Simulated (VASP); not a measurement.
Output of a VASP run:

### OSZICAR
```
       N       E                     dE             d eps       ncg     rms          rms(c)
DAV:   1     0.148667881108E+03    0.14867E+03   -0.10178E+04 11128   0.158E+03
DAV:   2    -0.168407543065E+02   -0.16551E+03   -0.16042E+03 12011   0.425E+02
DAV:   3    -0.244424323673E+02   -0.76017E+01   -0.74880E+01 11972   0.937E+01
DAV:   4    -0.245555468263E+02   -0.11311E+00   -0.11303E+00 12643   0.110E+01
DAV:   5    -0.245569024730E+02   -0.13556E-02   -0.13553E-02 12278   0.109E+00    0.302E+01
DAV:   6    -0.203855219609E+02    0.41714E+01   -0.32967E+01 14302   0.732E+01    0.991E+00
DAV:   7    -0.193806704227E+02    0.10049E+01   -0.88600E+00 13221   0.374E+01    0.981E+00
DAV:   8    -0.192480377947E+02    0.13263E+00   -0.80960E-01 11742   0.135E+01    0.124E+00
DAV:   9    -0.192316097859E+02    0.16428E-01   -0.49878E-02 11687   0.331E+00    0.352E-01
DAV:  10    -0.192305138177E+02    0.10960E-02   -0.50701E-03 13454   0.917E-01    0.302E-01
DAV:  11    -0.192302411732E+02    0.27264E-03   -0.18933E-03 11343   0.576E-01    0.120E-01
DAV:  12    -0.192302134120E+02    0.27761E-04   -0.13406E-04 11308   0.155E-01    0.252E-02
DAV:  13    -0.192302149989E+02   -0.15868E-05   -0.60650E-06 12678   0.242E-02    0.492E-03
DAV:  14    -0.192302149041E+02    0.94722E-07   -0.18015E-07  5564   0.505E-03
   1 F= -.19230215E+02 E0= -.19230299E+02  d E =0.251428E-03
```

OUTCAR:
```
------------------------ aborting loop because EDIFF is reached ----------------------------------------
  FORCE on cell =-STRESS in cart. coord.  units (eV):
  Direction    XX          YY          ZZ          XY          YZ          ZX
  --------------------------------------------------------------------------------------
  Total        1.4783957     -1.4040509      0.2004412      0.0000000      0.0000000      0.0000000
  in kB      134.4151684   -127.6557664     18.2240394      0.0000000      0.0000000      0.0000000
  external PRESSURE =       8.3278138 kB  Pullay stress =       0.0000000 kB
  volume of cell :       17.62
      direct lattice vectors                 reciprocal lattice vectors
     0.000000000  2.131418000  2.044834000    -0.247328237  0.234585614  0.244518626
     2.021605000  0.000000000  2.044834000     0.247328237 -0.234585614  0.244518626
     2.021605000  2.131418000  0.000000000     0.247328237  0.234585614 -0.244518626
  FREE ENERGIE OF THE ION-ELECTRON SYSTEM (eV)
  ---------------------------------------------------
  free  energy   TOTEN  =       -19.2302149041 eV

  energy  without entropy=      -19.2304663326  energy(sigma->0) =      -19.23029871
```
(Selected blocks of OUTCAR.)

File POSCAR:
```
VN
1
    0.0000000000     2.1314180000     2.0448340000
    2.0216050000     0.0000000000     2.0448340000
    2.0216050000     2.1314180000     0.0000000000
V N
1 1
Direct
  0.0000000000   0.0000000000   0.0000000000
  0.4764940000   0.5235060000   0.5235060000
```

Question: Reconstruct the remaining input files.

Answer: One answer among several that fit: the input of the run itself, PBE GGA, plane waves, VASP's PBE PAW potentials (set 64).

### KPOINTS
```
Automatic mesh
0
Gamma
14 14 14
0 0 0
```

### INCAR
```
SIGMA=0.1
LMAXMIX=4   # l cut-off of mixed one-centre charges
GGA=PE
EDIFF=1E-6   # SCF stop (eV)
ISMEAR=1   # Methfessel-Paxton
ENCUT=520
SYSTEM=VN
ISIF=2
LREAL=F   # projection in real space or not
NELM=100
LWAVE=F
PREC=Accurate
LCHARG=F
ALGO=Normal
LASPH=T   # aspherical one-centre terms
```

POTCAR, in this order: V_sv N (PBE.64 set). Program: vasp_std.

The compound is VN in the rock salt structure, which distorts at low temperature. The cell was not relaxed at this level, atoms are displaced from their ideal sites. The run is not spin-polarised, so no magnetic state was tried. VASP warned that the highest band is occupied, so more bands are needed.
